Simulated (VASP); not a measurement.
Energy against volume of AlB2 (AlB2 type). These are RPBE GGA, VASP's PBE PAW potentials (set 64) (plane waves; VASP) values and carry that method's errors. Settings: 520 eV cut-off, 12×12×9 Γ-centred mesh, first-order Methfessel-Paxton smearing of 0.10 eV, potentials Al B.

Shape and ions are relaxed at each volume.

```json
[
 {"V (Å³/atom)": "8.473", "E (eV/atom)": "-5.46518"},
 {"V (Å³/atom)": "8.735", "E (eV/atom)": "-5.46968"},
 {"V (Å³/atom)": "8.997", "E (eV/atom)": "-5.46649"},
 {"V (Å³/atom)": "9.259", "E (eV/atom)": "-5.45587"}
]
```

Task: Fit these four points and predict the energy of the run at 8.211 Å³/atom.

Result: A cubic in V^(−2/3), the third-order Birch-Murnaghan form, passes through the four points with V0 = 8.76 Å³/atom and B0 = 157 GPa, and gives -5.4528 eV/atom there. The run gave -5.4508 eV/atom, +2.0 meV/atom from the fit; all five points give B0 = 165 GPa.

The compound is AlB2 in the AlB2 type structure. It was relaxed first.
